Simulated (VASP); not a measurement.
**Driving VASP from ASE on YS**

Do ASE scripts that read YS from different structure formats give one answer, and do several routes find one equilibrium volume? All runs use r2SCAN. Left out of this account: 1 further run (self-consistent run: a reference on another mesh). The start is a cell from a database of measured crystal structures.

Main program and level: VASP 6.6.1; r2SCAN; plane waves and PAW (Y_sv, S).

### Step 1. The structure

It takes space group Fm-3m (No. 225, cubic). The conventional cell has a = 5.487 Å, b = 5.487 Å, c = 5.487 Å, α = 90.00°, β = 90.00°, γ = 90.00°. Nearest to Y lie 6 S at 2.74 Å. Nearest to S lie 6 Y at 2.74 Å. Farther neighbours and most contacts between anions are not listed.

Coordinates:

```cif
data_structure
_symmetry_space_group_name_H-M 'P 1'
_symmetry_Int_Tables_number 1
_cell_length_a 3.8801
_cell_length_b 3.8801
_cell_length_c 3.8801
_cell_angle_alpha 60.000
_cell_angle_beta 60.000
_cell_angle_gamma 60.000
_cell_volume 41.31
loop_
_atom_site_label
_atom_site_type_symbol
_atom_site_fract_x
_atom_site_fract_y
_atom_site_fract_z
_atom_site_occupancy
Y1 Y 0.50000 0.50000 0.50000 1
S2 S 0.00000 0.00000 0.00000 1
```

### Step 2. Self-consistent run (r2SCAN, through ASE)

A single point through ASE, with the structure typed into the script.

The input, run.py:

```python
import numpy as np
from ase.calculators.vasp import Vasp
from ase import Atoms
from ase.dft.bandgap import bandgap

atoms = Atoms(['Y', 'S'],
              cell=[[0.0, 2.74365, 2.74365], [2.74365, 0.0, 2.74365], [2.74365, 2.74365, 0.0]],
              scaled_positions=[[0.5, 0.5, 0.5], [0.0, 0.0, 0.0]],
              pbc=True)

calc = Vasp(
    xc='r2scan',
    pp='PBE',
    prec='Accurate',
    encut=400,
    ediff=1e-06,
    nelm=100,
    ismear=-1,
    sigma=0.05,
    lreal=False,
    algo='Normal',
    lasph=True,
    nbands=14,
    lorbit=11,
    lwave=False,
    lcharg=False,
    kpar=2,
    isif=2,
    pp_version='64',
    setups={'Y': '_sv', 'S': ''},
    kpts=(12, 12, 12),
    gamma=True,
    txt='vasp.out',
)
atoms.calc = calc

print("energy (eV):", round(atoms.get_potential_energy(), 6))
print("Fermi level (eV):", round(calc.get_fermi_level(), 4))
print("forces (eV/A):")
print(np.round(atoms.get_forces(), 4))
print("stress (GPa, Voigt, tension positive):", np.round(atoms.get_stress() * 160.21766, 3))
gap, p1, p2 = bandgap(calc, direct=False)
print("gap on the mesh (eV):", round(gap, 4))
```

PAW data sets: Y_sv and S (PBE family, release 64).

Launch:

```console
$ export ASE_VASP_COMMAND="mpirun -np 2 vasp_std"
$ python run.py
```

The log of the run:

```text
energy (eV): -32.8336
Fermi level (eV): 7.148
forces (eV/A):
[[ 0.  0.  0.]
 [-0. -0. -0.]]
stress (GPa, Voigt, tension positive): [-2.068 -2.068 -2.068 -0.     0.     0.   ]
gap on the mesh (eV): 0.0
```

Elapsed: 50 s, on 2 MPI ranks of Intel Xeon Platinum 8488C (Sapphire Rapids), shared host; peak memory 0.36 GiB.

Lines that name or quote the potential files are left out of all logs, and their timing lines are given in words.

ASE turned this into the INCAR:

```
ENCUT = 400.000000
SIGMA = 0.050000
EDIFF = 1.00e-06
ALGO = Normal
METAGGA = R2SCAN
PREC = Accurate
ISIF = 2
ISMEAR = -1
KPAR = 2
LORBIT = 11
NBANDS = 14
NELM = 100
LASPH = .TRUE.
LCHARG = .FALSE.
LWAVE = .FALSE.
LREAL = .FALSE.
```

ASE turned this into the KPOINTS:

```
KPOINTS created by Atomic Simulation Environment
0
Gamma
12 12 12
0 0 0
```

VASP's own log, vasp.out:

```text
[banner, memory and clock lines left out]
running    2 mpi-ranks, on    1 nodes
 distrk:  each k-point on    1 cores,    2 groups
 distr:  one band on    1 cores,    1 groups

 POSCAR found type information on POSCAR Y S
 POSCAR found :  2 types and       2 ions
|                                                                             |
|               ----> ADVICE to this user running VASP <----                  |
|                                                                             |
|     You enforced a specific xc type in the INCAR file but a different       |
|     [... a line on the potential file left out ...]
|     I HOPE YOU KNOW WHAT YOU ARE DOING!                                     |
|                                                                             |

 LDA part: xc-table for (None), standard interpolation
 POSCAR, INCAR and KPOINTS ok, starting setup
 FFT: planning ... GRIDC
 FFT: planning ... GRID_SOFT
 FFT: planning ... GRID
 WAVECAR not read
 entering main loop
       N       E                     dE             d eps       ncg     rms          rms(c)
DAV:   1     0.317593745198E+02    0.31759E+02   -0.71270E+03  2016   0.919E+02
DAV:   2    -0.333216967111E+02   -0.65081E+02   -0.61914E+02  2694   0.212E+02
DAV:   3    -0.377187523927E+02   -0.43971E+01   -0.43604E+01  3508   0.411E+01
DAV:   4    -0.378034476436E+02   -0.84695E-01   -0.84666E-01  2340   0.555E+00
DAV:   5    -0.378049480785E+02   -0.15004E-02   -0.15004E-02  2766   0.624E-01    0.273E+01
DAV:   6    -0.328937166568E+02    0.49112E+01   -0.22514E+00  2848   0.116E+01    0.183E+01
DAV:   7    -0.328739791694E+02    0.19737E-01   -0.10611E+00  2448   0.731E+00    0.597E+00
DAV:   8    -0.328365731466E+02    0.37406E-01   -0.13843E-01  2322   0.267E+00    0.735E-01
DAV:   9    -0.328361583854E+02    0.41476E-03   -0.11639E-02  2580   0.827E-01    0.286E-01
DAV:  10    -0.328361866385E+02   -0.28253E-04   -0.49785E-04  2482   0.167E-01    0.141E-01
DAV:  11    -0.328362369134E+02   -0.50275E-04   -0.75771E-05  2604   0.838E-02    0.302E-02
DAV:  12    -0.328362395874E+02   -0.26740E-05   -0.60971E-06  2340   0.181E-02    0.121E-02
DAV:  13    -0.328362403936E+02   -0.80619E-06   -0.83163E-07  1434   0.798E-03
   1 F= -.32836240E+02 E0= -.32833600E+02  d E =-.528094E-02
```

From OUTCAR (step 2):

```text
ion  position               nearest neighbor table
   1  0.500  0.500  0.500-   2 2.74   2 2.74   2 2.74   2 2.74   2 2.74   2 2.74
   2  0.000  0.000  0.000-   1 2.74   1 2.74   1 2.74   1 2.74   1 2.74   1 2.74

  LATTYP: Found a face centered cubic cell.
 ALAT       =     5.4873000000

 Subroutine GETGRP returns: Found 48 space group operations
 (whereof 48 operations were pure point group operations)

The static configuration has the point symmetry O_h .

 Found     72 irreducible k-points:

   k-points           NKPTS =     72   k-points in BZ     NKDIM =     72   number of bands    NBANDS=     14

   dimension x,y,z NGX =    28 NGY =   28 NGZ =   28
   dimension x,y,z NGXF=    56 NGYF=   56 NGZF=   56

   ENCUT  =  400.0 eV  29.40 Ry    5.42 a.u.   6.33  6.33  6.33*2*pi/ulx,y,z

   NELECT =      17.0000    total number of electrons

 k-points in reciprocal lattice and weights: KPOINTS created by Atomic Simulation Env
   0.00000000  0.00000000  0.00000000       0.001
   0.08333333  0.00000000  0.00000000       0.005
   0.16666667  0.00000000  0.00000000       0.005
   0.25000000  0.00000000  0.00000000       0.005
   0.33333333  0.00000000  0.00000000       0.005
   0.41666667  0.00000000  0.00000000       0.005
   0.50000000  0.00000000  0.00000000       0.002
   0.08333333  0.08333333  0.00000000       0.003
   0.16666667  0.08333333  0.00000000       0.014
[...]
-0.33333333  0.50000000  0.16666667       0.007
  -0.25000000  0.50000000  0.25000000       0.003

 average (electrostatic) potential at core
       1 -38.6661       2 -89.0767

 E-fermi :   7.1480

 k-point     1 :       0.0000    0.0000    0.0000
  band No.  band energies     occupation
    ...
      7       3.1962      2.00000
      8       3.1962      2.00000
      9       6.9379      1.97051
     10       6.9379      1.97050
     11       6.9379      1.97050
     12       7.8155      0.00000
     13       7.8155      0.00000
     14       8.8405      0.00000

 k-point     2 :       0.0833    0.0000    0.0000
  band No.  band energies     occupation
    ...
      7       2.9984      2.00000
      8       2.9984      2.00000
      9       7.0288      1.83113
     10       7.0850      1.55774
     11       7.0850      1.55772
     12       8.1402      0.00000
     13       8.1402      0.00000
     14       9.2014      0.00000

 k-point     3 :       0.1667    0.0000    0.0000
  band No.  band energies     occupation
    ...
      4     -17.2631      2.00000
      5      -8.6595      2.00000
      6       1.9756      2.00000
      7       2.5533      2.00000
      8       2.5533      2.00000
      9       7.2058      0.47858
     10       7.4782      0.00270
     11       7.4782      0.00270
     12       9.0006      0.00000
     13       9.0006      0.00000
    ...

  Total        0.5331672      0.5331672      0.5331672      0.0000000     -0.0000000     -0.0000000
  in kB       20.6803512     20.6803512     20.6803512      0.0000000     -0.0000000     -0.0000000
  external PRESSURE =      20.6803512 kB  Pullay stress =       0.0000000 kB

  energy-cutoff  :      400.00
  volume of cell :       41.31
      direct lattice vectors                 reciprocal lattice vectors
     0.000000000  2.743650000  2.743650000    -0.182238988  0.182238988  0.182238988
     2.743650000  0.000000000  2.743650000     0.182238988 -0.182238988  0.182238988
     2.743650000  2.743650000  0.000000000     0.182238988  0.182238988 -0.182238988

 POSITION                                       TOTAL-FORCE (eV/Angst)
 -----------------------------------------------------------------------------------
      2.74365      2.74365      2.74365         0.000000      0.000000      0.000000
      0.00000      0.00000      0.00000        -0.000000     -0.000000     -0.000000
 -----------------------------------------------------------------------------------
    total drift:                                0.000000      0.000000      0.000000

  FREE ENERGIE OF THE ION-ELECTRON SYSTEM (eV)
  ---------------------------------------------------
  free  energy   TOTEN  =       -32.8362403936 eV

  energy  without entropy=      -32.8309594531  energy(sigma->0) =      -32.83359992

 total charge
# of ion       s       p       d       f       tot
--------------------------------------------------
    1        2.140   6.329   1.097   0.066   9.631
    2        1.301   2.511   0.000   0.000   3.812
--------------------------------------------------
tot          3.441   8.839   1.097   0.066  13.443

[... 3 further parts left out ...]
```

This run has no spin polarisation. Its electron count is odd, so without a moment it is a metal by construction. The PAW data sets were made with PBE, which is usual practice but a small mismatch for other functionals. At this level the cell is under a pressure of 2.1 GPa, so at these settings it is away from equilibrium.

This step gave:

```yaml
scf_cycles: 13
electrons: 17
bands: 14
irreducible_k_points: 72
symmetry_operations: 48
free_energy_toten: -32.84 eV
energy_at_zero_smearing: -32.83 eV
fermi_energy: 7.148 eV
pressure: 2.068 GPa
metallic: yes
```

The pressure is 2.07 GPa and the largest force 0.000 eV/Å, so the cell is not at a minimum at these settings.

[end of part 1 of 4]

[Lines on the potential files, build, host, timing and source positions are cut from VASP's logs without a mark.]

[Logs are printed without paths, hosts, clocks, repeated set-up lines and the standing remarks that a program may print on its own settings, such as how far it seeks lower states.]

[Hosts, paths, dates, database ids (printed as entryN), source tags and the programs' standing remarks are cut or masked in the printed files.]

[A measured line is paired with the nearest computed mode of its activity, which favours agreement.]

[In band tables of VASP the shares of atoms and orbitals are scaled to a sum of 1 inside the atoms' spheres.]
